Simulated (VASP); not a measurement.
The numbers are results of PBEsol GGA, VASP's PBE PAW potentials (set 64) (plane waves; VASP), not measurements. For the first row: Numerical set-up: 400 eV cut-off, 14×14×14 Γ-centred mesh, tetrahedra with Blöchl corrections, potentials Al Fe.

```
system            energy (eV/atom)
----------------  ----------------
FeAl (CsCl type)           -6.8522
Al (fcc)                   -4.0930
Fe (bcc)                   -8.9195
```

The references are the elements' solids at the same level; no temperature or zero-point terms are added. Fe (bcc) is ferromagnetic; FeAl was run without spin polarisation, so a ferromagnetic state, which GGAs usually put slightly lower, was not tried.

### Question
What is the formation energy per atom of non-magnetic FeAl?

### Answer
The references average (1×(-4.0930) + 1×(-8.9195))/2 = -6.5062 eV, so the formation energy is -6.8522 − (-6.5062) = -0.346 eV/atom.
